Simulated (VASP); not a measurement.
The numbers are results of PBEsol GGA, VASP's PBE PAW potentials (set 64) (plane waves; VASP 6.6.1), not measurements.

A VASP calculation is set up with these files.

### INCAR
```
SYSTEM = ZrGe2
PREC = Accurate
ENCUT = 400
EDIFF = 1E-7
NELM = 100
ALGO = Normal
LREAL = .FALSE.
LASPH = .TRUE.
ISMEAR = 0
SIGMA = 0.05
GGA = PS
LMAXMIX = 4
LWAVE = .FALSE.
LCHARG = .FALSE.
LORBIT = 11
ICHARG = 11
```

POSCAR:
```
ZrGe2
1
    1.8942578032    -7.4563252559    -0.0000000000
    1.8942578032     7.4563252559     0.0000000000
    0.0000000000    -0.0000000000     3.7669382058
Ge Zr
4 2
Direct
  0.9405269147   0.0594730853   0.2500000000
  0.0594730853   0.9405269147   0.7500000000
  0.2498879665   0.7501120335   0.2500000000
  0.7501120335   0.2498879665   0.7500000000
  0.6046708814   0.3953291186   0.2500000000
  0.3953291186   0.6046708814   0.7500000000
```

File KPOINTS:
```
k-points along high-symmetry lines
8
Line-mode
Reciprocal
  0.000000   0.000000   0.000000 ! GAMMA
 -0.500000   0.500000   0.000000 ! Y

 -0.500000   0.500000   0.000000 ! Y
 -0.266052   0.733948   0.000000 ! C_0

  0.266052   0.266052   0.000000 ! SIGMA_0
  0.000000   0.000000   0.000000 ! GAMMA

  0.000000   0.000000   0.000000 ! GAMMA
  0.000000   0.000000   0.500000 ! Z

  0.000000   0.000000   0.500000 ! Z
  0.266052   0.266052   0.500000 ! A_0

 -0.266052   0.733948   0.500000 ! E_0
 -0.500000   0.500000   0.500000 ! T

 -0.500000   0.500000   0.500000 ! T
 -0.500000   0.500000   0.000000 ! Y

  0.000000   0.000000   0.000000 ! GAMMA
  0.000000   0.500000   0.000000 ! S

  0.000000   0.500000   0.000000 ! S
  0.000000   0.500000   0.500000 ! R

  0.000000   0.500000   0.500000 ! R
  0.000000   0.000000   0.500000 ! Z

  0.000000   0.000000   0.500000 ! Z
 -0.500000   0.500000   0.500000 ! T
```

POTCAR, in this order: Ge_d Zr_sv (PBE.64 set). Program: vasp_std. Read from the step before: CHGCAR.

The run wrote:

OSZICAR:
```
       N       E                     dE             d eps       ncg     rms          rms(c)
DAV:   1     0.921387171270E+03    0.92139E+03   -0.32251E+04 10960   0.377E+03
DAV:   2     0.139272698892E+03   -0.78211E+03   -0.75341E+03  8536   0.968E+02
DAV:   3    -0.221951270194E+02   -0.16147E+03   -0.15572E+03  9752   0.250E+02
DAV:   4    -0.387854094428E+02   -0.16590E+02   -0.16303E+02 12648   0.743E+01
DAV:   5    -0.397559241883E+02   -0.97051E+00   -0.96788E+00 12168   0.164E+01
DAV:   6    -0.397941235305E+02   -0.38199E-01   -0.38194E-01 14240   0.244E+00
DAV:   7    -0.397947120483E+02   -0.58852E-03   -0.58846E-03 10776   0.324E-01
DAV:   8    -0.397947556867E+02   -0.43638E-04   -0.43636E-04 13672   0.696E-02
DAV:   9    -0.397947568997E+02   -0.12130E-05   -0.12140E-05 12304   0.114E-02
DAV:  10    -0.397947569617E+02   -0.61977E-07   -0.61076E-07  8904   0.244E-03
   1 F= -.39794757E+02 E0= -.39792191E+02  d E =-.513240E-02
```

File OUTCAR:
```
 val. band max:        9.1218704862   @ k =   0.0000   0.0000   0.3571

 cond. band min:       9.1702616053   @ k =   0.1520   0.1520   0.0000



 k-point     1 :       0.0000    0.0000    0.0000
  band No.  band energies     occupation
      1     -39.8185      2.00000
      2     -39.8079      2.00000
      3     -18.0418      2.00000
      4     -17.9374      2.00000
      5     -17.9216      2.00000
      6     -17.9104      2.00000
      7     -17.8991      2.00000
      8     -17.8716      2.00000
      9     -15.6143      2.00000
     10     -15.5970      2.00000
     11     -15.5563      2.00000
     12     -15.4918      2.00000
     13     -15.4822      2.00000
     14     -15.4770      2.00000
     15     -15.4661      2.00000
     16     -15.4223      2.00000
     17     -15.4211      2.00000
     18     -15.4062      2.00000
     19     -15.3994      2.00000
     20     -15.3794      2.00000
     21     -15.3783      2.00000
     22     -15.3745      2.00000
     23     -15.3694      2.00000
     24     -15.3209      2.00000
     25     -15.3013      2.00000
     26     -15.3004      2.00000
     27     -15.2599      2.00000
     28     -15.2322      2.00000
     29      -3.5657      2.00000
     30      -1.8207      2.00000
     31       0.5552      2.00000
     32       4.8206      2.00000
     33       6.2849      2.00000
     34       6.2851      2.00000
     35       6.3025      2.00000
     36       6.3567      2.00000
     37       6.9228      2.00000
     38       7.0736      2.00000
     39       7.0851      2.00000
     40       8.8606      2.00000
     41      10.3723      0.00000
     42      10.5719      0.00000
     43      10.6776      0.00000
     44      11.0668      0.00000
     45      11.2714      0.00000
     46      11.3275      0.00000
     47      11.8045      0.00000
     48      11.9430      0.00000

 k-point     2 :      -0.0714    0.0714    0.0000
  band No.  band energies     occupation
      1     -39.8185      2.00000
...
```

The density is held fixed in this step, so its total energy and stress have no physical meaning.

The structure was generated: ZrGe2 was put into the C49 type (Cmcm), which need not be its known phase. It was relaxed first.
